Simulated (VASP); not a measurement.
All values below come from PBE GGA, VASP's PBE PAW potentials (set 64) (plane waves; VASP).

VASP input:

INCAR:
```
SYSTEM = KI
PREC = Accurate
ENCUT = 500
EDIFF = 1E-6
NELM = 100
ALGO = Normal
LREAL = .FALSE.
LASPH = .TRUE.
ISMEAR = 0
SIGMA = 0.05
GGA = PE
LMAXMIX = 4
LWAVE = .FALSE.
LCHARG = .FALSE.
IBRION = 2
ISIF = 3
NSW = 40
EDIFFG = -0.02
PSTRESS = 50
```

### POSCAR
```
KI
1
    0.0000000000     3.3038828182     3.3038828182
    3.3038828182     0.0000000000     3.3038828182
    3.3038828182     3.3038828182     0.0000000000
K I
1 1
Direct
  0.0000000000   0.0000000000   0.0000000000
  0.5000000000   0.5000000000   0.5000000000
```

KPOINTS:
```
Automatic mesh
0
Gamma
7 7 7
0 0 0
```

POTCAR, in this order: K_sv I (PBE.64 set). Program: vasp_std.

Unless said otherwise, spin-orbit coupling is left out, though it shifts the bands of the heavy elements here.

### Question
Predict the energy per atom (σ→0) and band gap (on the k-mesh).

### Answer

```
Quantity                           Value
------------------------  --------------
energy per atom (σ→0)     -2.658 eV/atom
band gap (on the k-mesh)         4.50 eV
```

File OSZICAR:
```
...
DAV:   6    -0.531302063034E+01    0.62337E-01   -0.91451E-02   592   0.214E+00    0.326E+00
DAV:   7    -0.531288786589E+01    0.13276E-03   -0.12924E-01   608   0.234E+00    0.764E-01
DAV:   8    -0.531462639889E+01   -0.17385E-02   -0.16422E-02   596   0.104E+00    0.135E-01
DAV:   9    -0.531485389727E+01   -0.22750E-03   -0.56502E-04   628   0.181E-01    0.804E-02
DAV:  10    -0.531508727299E+01   -0.23338E-03   -0.26097E-04   548   0.108E-01    0.445E-02
DAV:  11    -0.531510012415E+01   -0.12851E-04   -0.28527E-05   624   0.385E-02    0.114E-02
DAV:  12    -0.531510012525E+01   -0.11062E-08   -0.22761E-06   560   0.162E-02
   1 F= -.30641632E+01 E0= -.30641632E+01  d E =-.306416E+01
```

The compound is KI in the rock salt structure. It was relaxed first under an external pressure of 5 GPa. At this pressure real KI takes the CsCl structure, so rock salt is metastable here. F and E0 in the last line of OSZICAR include the pressure–volume term; the energy per atom doesn't.
